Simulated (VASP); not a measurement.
Method: PBE GGA, VASP's PBE PAW potentials (set 64) (plane waves; VASP).

Input for VASP

File KPOINTS:
```
Automatic
0
gamma
14 14 14
```

### POSCAR
```
Au
2.0709820
  0.0000000000   0.9713850724   0.9760635293
  1.0000000000   0.0000000000   0.9760635293
  1.0000000000   0.9713850724   0.0000000000
Au
1
Cart
  0.0000000000   0.0000000000   0.0000000000
```

INCAR:
```
EDIFF = 1E-6   ! SCF stop (eV)
ENCUT = 400   ! plane-wave cut-off (eV)
ISMEAR = 0   ! Gaussian
LCHARG = F
NELM = 100   ! most electronic steps
SIGMA = 0.05   ! width (eV)
LASPH = T
SYSTEM = Au
LWAVE = F
NELECT = 10.5
ALGO = Normal
PREC = Accurate
GGA = PE
LMAXMIX = 6
LREAL = F   ! projection in real space or not
ISIF = 2   ! forces and stress, cell fixed
```

POTCAR, in this order: Au (PBE.64 set). Program: vasp_std.

The cell is charged (+0.5 e), with a uniform compensating background, so its total energy and pressure depend on the code's zero of the potential and are not those of neutral gold. Unless said otherwise, spin-orbit coupling is left out, though it shifts the bands of the heavy elements here.

Predict the energy per atom (σ→0), pressure, band gap (on the k-mesh).

```json
{
  "energy per atom (σ→0)": "-7.582 eV/atom",
  "band gap (on the k-mesh)": "none (metal, semimetal or under 0.01 eV)",
  "pressure": "-67.95 GPa"
}
```

OSZICAR:
```
...
DAV:   5    -0.821139595974E+01   -0.35358E-05   -0.35359E-05  8450   0.552E-02    0.883E+00
DAV:   6    -0.758120955467E+01    0.63019E+00   -0.32588E+00  7900   0.155E+01    0.560E+00
DAV:   7    -0.758167749439E+01   -0.46794E-03   -0.13888E-02  8322   0.124E+00    0.326E+00
DAV:   8    -0.758227325886E+01   -0.59576E-03   -0.16982E-03  8078   0.513E-01    0.108E-01
DAV:   9    -0.758226277800E+01    0.10481E-04   -0.20139E-04  8477   0.130E-01    0.172E-02
DAV:  10    -0.758226990121E+01   -0.71232E-05   -0.59249E-06  8543   0.315E-02    0.110E-02
DAV:  11    -0.758226978610E+01    0.11511E-06   -0.18485E-06  4262   0.127E-02
   1 F= -.75822698E+01 E0= -.75821436E+01  d E =-.252443E-03
```

The crystal is fcc Au, strained to a face-centred orthorhombic cell with one atom. The cell was not relaxed at this level. The run is one of a series of settings (ISMEAR = 0, NELECT = 10.5, SIGMA = 0.05 against the base run), some of them coarse on purpose.
